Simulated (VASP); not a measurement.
Level of theory: PBE GGA + U (Dudarev), VASP's PBE PAW potentials (set 64) (plane waves; VASP).

The input files of a VASP run:

### INCAR
```
! general
SYSTEM   =Lu(CoGe)2
PREC     =Accurate
ENCUT    =400
LREAL    =.False.
LASPH    =.True.

! electronic loop
EDIFF    =1E-6
NELM     =100
ALGO     =Normal
LMAXMIX  =6

! smearing
ISMEAR   =1
SIGMA    =0.1

! functional
GGA      =PE

! DFT+U
LDAU     =.True.
LDAUTYPE =2
LDAUL    =-1 2 -1
LDAUU    =0 1.0 0
LDAUJ    =0 0 0
LDAUPRINT=1

! ions
ISIF     =2

! output
LWAVE    =.False.
LCHARG   =.False.
LORBIT   =10
```

### POSCAR
```
Lu(CoGe)2
1
   -1.9406900000     1.9406900000     4.9740850000
    1.9406900000    -1.9406900000     4.9740850000
    1.9406900000     1.9406900000    -4.9740850000
Lu Co Ge
1 2 2
Direct
  0.0000000000   0.0000000000   0.0000000000
  0.7500000000   0.2500000000   0.5000000000
  0.2500000000   0.7500000000   0.5000000000
  0.3739400000   0.3739400000   0.0000000000
  0.6260600000   0.6260600000   0.0000000000
```

**KPOINTS**
```
Automatic mesh
0
Gamma
10 10 10
0 0 0
```

POTCAR, in this order: Lu_3 Co Ge_d (PBE.64 set). Program: vasp_std.

What VASP printed:

OUTCAR:
```
 ion  position               nearest neighbor table
   1  0.000  0.000  0.000-   5 3.02   5 3.02   5 3.02   4 3.02   5 3.02   4 3.02   4 3.02   4 3.02
                             2 3.15   3 3.15   2 3.15   3 3.15   2 3.15   2 3.15   3 3.15   3 3.15
   2  0.750  0.250  0.500-   4 2.30   5 2.30   4 2.30   5 2.30   3 2.74   3 2.74   3 2.74   3 2.74
                             1 3.15   1 3.15   1 3.15   1 3.15
   3  0.250  0.750  0.500-   4 2.30   5 2.30   4 2.30   5 2.30   2 2.74   2 2.74   2 2.74   2 2.74
                             1 3.15   1 3.15   1 3.15   1 3.15
   4  0.374  0.374  0.000-   3 2.30   2 2.30   2 2.30   3 2.30   5 2.51   1 3.02   1 3.02   1 3.02
                             1 3.02
   5  0.626  0.626  0.000-   3 2.30   2 2.30   2 2.30   3 2.30   4 2.51   1 3.02   1 3.02   1 3.02
                             1 3.02
  LATTYP: Found a body centered tetragonal cell.
 ALAT       =     3.8813800000
 C/A-ratio  =     2.5630497400
 Subroutine PRICEL returns:
 Original cell was already a primitive cell.
 Subroutine GETGRP returns: Found 16 space group operations
The static configuration has the point symmetry D_4h.
The dynamic configuration has the point symmetry D_4h.
 Subroutine INISYM returns: Found 16 space group operations
 Subroutine IBZKPT returns following result:
 Found    102 irreducible k-points:

 Following reciprocal coordinates:
            Coordinates               Weight
  0.000000  0.000000  0.000000      1.000000
  0.100000  0.000000 -0.000000      8.000000
  0.200000  0.000000 -0.000000      8.000000
  0.300000  0.000000  0.000000      8.000000
  0.400000  0.000000 -0.000000      8.000000
  0.500000  0.000000 -0.000000      4.000000
  0.100000  0.100000 -0.000000      8.000000
  0.200000  0.100000 -0.000000     16.000000
  0.300000  0.100000 -0.000000     16.000000
  0.400000  0.100000  0.000000     16.000000
  0.500000  0.100000 -0.000000     16.000000
 -0.400000  0.100000  0.000000     16.000000
 -0.300000  0.100000  0.000000     16.000000
 -0.200000  0.100000  0.000000     16.000000
 -0.100000  0.100000  0.000000      4.000000
...
```

### OSZICAR
```
       N       E                     dE             d eps       ncg     rms          rms(c)
DAV:   1     0.412907516194E+03    0.41291E+03   -0.21945E+04  9636   0.321E+03
DAV:   2     0.303351329260E+02   -0.38257E+03   -0.37450E+03 10041   0.879E+02
DAV:   3    -0.284283664805E+02   -0.58763E+02   -0.57651E+02 10186   0.232E+02
DAV:   4    -0.309818950137E+02   -0.25535E+01   -0.25144E+01 10014   0.588E+01
DAV:   5    -0.310816188630E+02   -0.99724E-01   -0.99411E-01 10728   0.887E+00    0.285E+01
DAV:   6    -0.374255634646E+02   -0.63439E+01   -0.66829E+01 10608   0.835E+01    0.260E+01
DAV:   7    -0.286322759210E+02    0.87933E+01   -0.45897E+01  9800   0.741E+01    0.120E+01
DAV:   8    -0.287323648230E+02   -0.10009E+00   -0.36053E+00 11032   0.117E+01    0.672E+00
DAV:   9    -0.285841091652E+02    0.14826E+00   -0.55548E-01 10887   0.835E+00    0.203E+00
DAV:  10    -0.285882699520E+02   -0.41608E-02   -0.67334E-02 11096   0.225E+00    0.668E-01
DAV:  11    -0.285870925109E+02    0.11774E-02   -0.72978E-03 11286   0.120E+00    0.166E-01
DAV:  12    -0.285870039460E+02    0.88565E-04   -0.54672E-04 11656   0.220E-01    0.797E-02
DAV:  13    -0.285869731026E+02    0.30843E-04   -0.14193E-04 12118   0.132E-01    0.207E-02
DAV:  14    -0.285869745909E+02   -0.14884E-05   -0.21553E-05 10040   0.446E-02    0.150E-02
DAV:  15    -0.285869735179E+02    0.10730E-05   -0.21130E-06  6339   0.220E-02    0.318E-03
DAV:  16    -0.285869735768E+02   -0.58933E-07   -0.21093E-06  6312   0.131E-02
   1 F= -.28586974E+02 E0= -.28586912E+02  d E =-.185511E-03
```

File OUTCAR:
```
------------------------ aborting loop because EDIFF is reached ----------------------------------------
  FORCE on cell =-STRESS in cart. coord.  units (eV):
  Direction    XX          YY          ZZ          XY          YZ          ZX
  --------------------------------------------------------------------------------------
  Total        1.4936719      1.4936719      1.5725236      0.0000000      0.0000000      0.0000000
  in kB       31.9359816     31.9359816     33.6218978      0.0000000      0.0000000      0.0000000
  external PRESSURE =      32.4979537 kB  Pullay stress =       0.0000000 kB
  volume of cell :       74.94
      direct lattice vectors                 reciprocal lattice vectors
    -1.940690000  1.940690000  4.974085000     0.000000000  0.257640324  0.100521000
     1.940690000 -1.940690000  4.974085000     0.257640324  0.000000000  0.100521000
     1.940690000  1.940690000 -4.974085000     0.257640324  0.257640324  0.000000000
 POSITION                                       TOTAL-FORCE (eV/Angst)
 -----------------------------------------------------------------------------------
      0.00000      0.00000      0.00000        -0.000000     -0.000000      0.000000
      0.00000      1.94069      2.48704        -0.000000     -0.000000      0.000000
      1.94069      0.00000      2.48704        -0.000000     -0.000000      0.000000
      0.00000      0.00000      3.72002        -0.000000     -0.000000      0.126752
      0.00000      0.00000      6.22815         0.000000      0.000000     -0.126752
 -----------------------------------------------------------------------------------
    total drift:                                0.000000      0.000000     -0.000000
  FREE ENERGIE OF THE ION-ELECTRON SYSTEM (eV)
  ---------------------------------------------------
  free  energy   TOTEN  =       -28.5869735768 eV

  energy  without entropy=      -28.5867880658  energy(sigma->0) =      -28.58691174

 total charge

# of ion       s       p       d       tot
------------------------------------------
    1        0.334   6.553   1.017   7.903
    2        0.431   0.529   7.500   8.459
    3        0.431   0.529   7.500   8.459
    4        1.121   1.383  10.111  12.615
    5        1.121   1.383  10.111  12.615
--------------------------------------------------
tot          3.438  10.377  36.237  50.052
```
(Selected blocks of OUTCAR.)

The structure comes from a computed database's Co2LuGe2 entry (I4/mmm); how it stands against other phases isn't given here. The cell was not relaxed at this level. The run is one of a series of settings (LDAU = .TRUE., LDAUJ = 0 0 0, LDAUL = -1 2 -1, LDAUTYPE = 2, LDAUU = 0 1.0 0 against the base run), some of them coarse on purpose. The run is not spin-polarised, so no magnetic state was tried. The electron count is odd and the run is not spin-polarised, which forces a metal.
